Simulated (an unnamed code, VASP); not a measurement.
# GaSb in two plane-wave programs, part 3 of 3

Wanted: the spread between two codes on one cell, functional and k mesh. The cell is taken from a series of runs on this material, whose earlier steps may have relaxed, scaled, displaced or heated it; both programs get it as it stands.

VASP 6.6.1 and the unnamed code.

So far: VASP: zone-centre phonons, LDA, pair 1; the unnamed code: zone-centre phonons, LDA, pair 1; Side by side; VASP: zone-centre phonons, LDA, pair 2; the unnamed code: zone-centre phonons, LDA, pair 2; Comparison.

## 8. VASP: zone-centre phonons, LDA, pair 3

Level of this step: LDA; plane waves and PAW (Ga_d, Sb) (VASP).

Second derivatives magnify differences that forces hide, and they need a tight electronic threshold.

INCAR reads:

```
SYSTEM = GaSb
PREC = Accurate
ENCUT = 500
EDIFF = 1E-08
NELM = 120
ISMEAR = 0
SIGMA = 0.01
LREAL = .FALSE.
ALGO = Normal
GGA = PW92
NBANDS = 15
LORBIT = 11
LWAVE = .FALSE.
LCHARG = .FALSE.
ISIF = 2
IBRION = 8
LASPH = .TRUE.
GGA_COMPAT = .FALSE.
EFERMI = MIDGAP
NELMDL = -8
KPAR = 2
```

POSCAR reads:

```
GaSb
1.0
    4.2686047967      0.0000000000      0.0000000000
   -2.1343023983      3.5858185869      0.0000000000
    0.0000000000      0.0000000000     25.2000000000
Ga Sb
1 1
Direct
    0.3314130266      0.6628260532      0.4105660704
    0.6685869734      0.3371739468      0.3830847233
```

KPOINTS reads:

```
Automatic mesh
0
Gamma
9 9 1
0 0 0
```

PAW data sets: Ga_d and Sb (LDA family, release 64).

Launch:

```bash
$ mpirun -np 2 vasp_std
```

Numbers of over 12 decimals in the logs are rounded to 6 here.

Output:

```text
[... set-up lines as in an earlier step ...]
 entering main loop
       N       E                     dE             d eps       ncg     rms          rms(c)
DAV:   1     0.724739614583E+02    0.72474E+02   -0.67752E+03   934   0.814E+02
DAV:   2    -0.192372373319E+01   -0.74398E+02   -0.71896E+02   904   0.169E+02
DAV:   3    -0.762456755183E+01   -0.57008E+01   -0.56773E+01   967   0.500E+01
DAV:   4    -0.782534775552E+01   -0.20078E+00   -0.20069E+00  1094   0.110E+01
[...]
DAV:  26    -0.759836210632E+01   -0.52191E-07   -0.14600E-10   662   0.729E-05    0.124E-05
DAV:  27    -0.759836213320E+01   -0.26886E-07    0.13694E-10   683   0.484E-05    0.334E-06
DAV:  28    -0.759836213564E+01   -0.24338E-08    0.40964E-10   774   0.248E-05
   1 F= -.75983621E+01 E0= -.75983621E+01  d E =0.000000E+00
 Linear response reoptimize wavefunctions to high precision
DAV:   1    -0.759836213932E+01   -0.36798E-08    0.41655E-10   718   0.192E-05
DAV:   2    -0.759836213922E+01    0.93678E-10    0.44924E-10   795   0.966E-06
 Linear response DOF=           6
 Linear response progress:
[...]
RMM:  10    -0.261619211645E-01    0.39366E-07   -0.16419E-08  1567   0.249E-04    0.155E-05
RMM:  11    -0.261619440895E-01   -0.22925E-07   -0.73001E-09  1604   0.107E-04    0.117E-05
RMM:  12    -0.261619350229E-01    0.90666E-08   -0.18081E-09  1565   0.527E-05    0.129E-05
 first order change of Fermi-energy   0.14349E+01
 force on displaced ion       2 direction 2 :  -0.000 -10.777   0.114
 Linear response progress:
  Degree of freedom:   6/  6
       N       E                     dE             d eps       ncg     rms          rms(c)
RMM:   1    -0.446391917062E-01   -0.44639E-01    0.25992E-02  1421   0.128E+00
RMM:   2    -0.446578216528E-01   -0.18630E-04   -0.27620E-03  1425   0.306E-01    0.499E-02
RMM:   3    -0.446230989136E-01    0.34723E-04   -0.19928E-04  1569   0.941E-02    0.235E-02
RMM:   4    -0.445854061858E-01    0.37693E-04   -0.36849E-05  1566   0.393E-02    0.862E-03
[...]
RMM:  13    -0.445632316767E-01   -0.13011E-06   -0.21570E-08  1439   0.281E-04    0.289E-05
RMM:  14    -0.445632431250E-01   -0.11448E-07   -0.10076E-08  1549   0.157E-04    0.157E-05
RMM:  15    -0.445632335175E-01    0.96075E-08   -0.36385E-09  1514   0.858E-05    0.103E-05
 first order change of Fermi-energy  -0.72063E+00
 force on displaced ion       2 direction 3 :   0.000   0.118  -2.832
 Linear response finished
```

Parts of OUTCAR (step 8):

```text
  Total        0.5929354      1.3881249      0.0092276      0.0000000     -0.0007800     -0.0000000
  in kB        2.4628794      5.7658629      0.0383289      0.0000000     -0.0032399     -0.0000000
  external PRESSURE =       2.7556904 kB  Pullay stress =       0.0000000 kB

 POSITION                                       TOTAL-FORCE (eV/Angst)
 -----------------------------------------------------------------------------------
      0.00000      2.37677     10.34626        -0.000000     -0.000408      0.017471
      2.13430      1.20904      9.65374         0.000000      0.000408     -0.017471
 -----------------------------------------------------------------------------------
    total drift:                                0.000025      0.000771     -0.001290

[... 1 part as in an earlier step ...]

[... 1 further part left out ...]
```

## 9. The unnamed code: zone-centre phonons, LDA, pair 3

The same cell, functional (in two slightly different forms) and mesh now go to the unnamed code, which takes its cutoff from its data sets.

The cell is taken from a series of runs on this material, whose earlier steps may have relaxed, scaled, displaced or heated it; both programs get it as it stands.

input.yaml reads:

```yaml
crystal:
  lattice:
    - [4.2686047967, 0.0, 0.0]
    - [-2.1343023983, 3.5858185869, 0.0]
    - [0.0, 0.0, 25.2]
  atoms:
    - { symbol: Ga, position: [0.3314130266, 0.6628260532, 0.4105660704] }
    - { symbol: Sb, position: [0.6685869734, 0.3371739468, 0.3830847233] }
  periodic: [true, true, false]
kpoints:
  mp_grid: { grid: [9, 9, 1] }
hamiltonian:
  xc: lda
  pseudopotentials: { kind: paw, paw: { folder: soft_1 }, xc_functional: pbe }
scf:
  occupations: { method: fixed }
output:
  eigenvalues: true
phonons:
  method: dfpt
```

Launch:

```bash
$ dft run input.yaml --threads 4 --pin off --max-ram 16384MiB --backend cpu --events-out ev --progress --plain --runs-dir out
```

Output:

```text
[...]
Crystal: 2 atoms, lattice volume = 385.722 Å³
Basis set: ecut = 420 eV, 7445 PW (Γ), exchange–correlation on 60×60×360 points (8 copies of the dense FFT grid, shifted against one another)
Bands: 18, of which v1, the nominal top of the filled ones, is band 14 counted from 1 (13 counted from 0)
Symmetry: 2 space group operations
k-points: 25 of 81 (time reversal used)
[...]
k-point 2: bands = [... 10 lower, -15.0057, -8.5094, -6.6861, -5.9235, -2.8344, -2.0341, -0.1207, 0.2971]
  k-point 24: bands = [... 10 lower, -14.2098, -10.3171, -7.3356, -6.0093, -3.0312, -0.2785 (-0.2785°), 0.0040, 0.5509]
  ° read free of the cell's end (the report's vacuum.weakly_bound_levels)
[...]
ASR residual: 8.156e-5 → 0.000e0 eV/Å²; symmetrization residual: 2.192e-5 eV/Å²
  ASR residual per site (eV/Å²): 6.19e-5 8.16e-5
  Γ frequencies (cm⁻¹): 0.00 0.00 0.00 133.25 253.76 255.15
[...]
[key lines of the parts left out:]
SCF converged after 11 iterations
Free energy (F): -10042.062922 eV
Fermi energy:    -4.845360 eV
```

Run time: 32 s. Hardware: 4 threads of Arm Neoverse V1, shared host; peak memory 1 GiB.

## 10. Side by side

What differs besides the data sets and the points named for the pairs above, as far as they apply: the data sets hold 28 valence electrons in the unnamed code (on its PAW soft_1 files) and 18 in VASP. Total energies have different zeros and are not compared.

Both answers:

```
             quantity  unnamed  VASP  difference
optical mode 1 (cm⁻¹)   133.2  132.2     +0.79 %
optical mode 2 (cm⁻¹)   253.8  255.6     -0.73 %
optical mode 3 (cm⁻¹)   255.2  257.1     -0.76 %
```

Modes are paired by rising frequency, not by their patterns, so a pair may set unlike modes beside each other; they are those without the splitting of longitudinal modes. Where the cell holds vacuum, a pressure given here is an average over it and none of the material.

## 11. Summary of results

* r.m.s. difference of the optical zone-centre modes, each program's sorted by frequency (zone-centre phonons, LDA, pair 1): 2.2 cm⁻¹
* difference in optical mode 1 (zone-centre phonons, LDA, pair 1): +1.2 %
* r.m.s. difference of the optical zone-centre modes, each program's sorted by frequency (zone-centre phonons, LDA, pair 2): 1.7 cm⁻¹
* difference in optical mode 3 (zone-centre phonons, LDA, pair 2): -0.8 %
* r.m.s. difference of the optical zone-centre modes, each program's sorted by frequency (zone-centre phonons, LDA, pair 3): 1.7 cm⁻¹
* difference in optical mode 1 (zone-centre phonons, LDA, pair 3): +0.8 %

The r.m.s. difference of the optical zone-centre modes, each program's sorted by frequency is 2.2 cm⁻¹ (zone-centre phonons, LDA, pair 1). The data sets hold unlike numbers of valence electrons (28 in the unnamed code and 18 in VASP), so part of the differences may come from the potentials. Among the rows given in per cent, the largest difference of the zone-centre phonons, LDA, pair 1 pair is in optical mode 1, +1.2 %. Among the rows given in per cent, the largest difference of the zone-centre phonons, LDA, pair 2 pair is in optical mode 3, -0.8 %. Among the rows given in per cent, the largest difference of the zone-centre phonons, LDA, pair 3 pair is in optical mode 1, +0.8 %. 1 further pair of this series is not shown here. How closely two codes agree says nothing of how well the functional describes the real material.

[Lines on the potential files, build, host, timing and source positions are cut from VASP's logs without a mark.]

[Logs are printed without paths, hosts, clocks, repeated set-up lines and the standing remarks that a program may print on its own settings, such as how far it seeks lower states.]

[Hosts, paths, dates, database ids (printed as entryN), source tags and the programs' standing remarks are cut or masked in the printed files.]

[VASP runs that did not converge can be left out without a line of their own.]
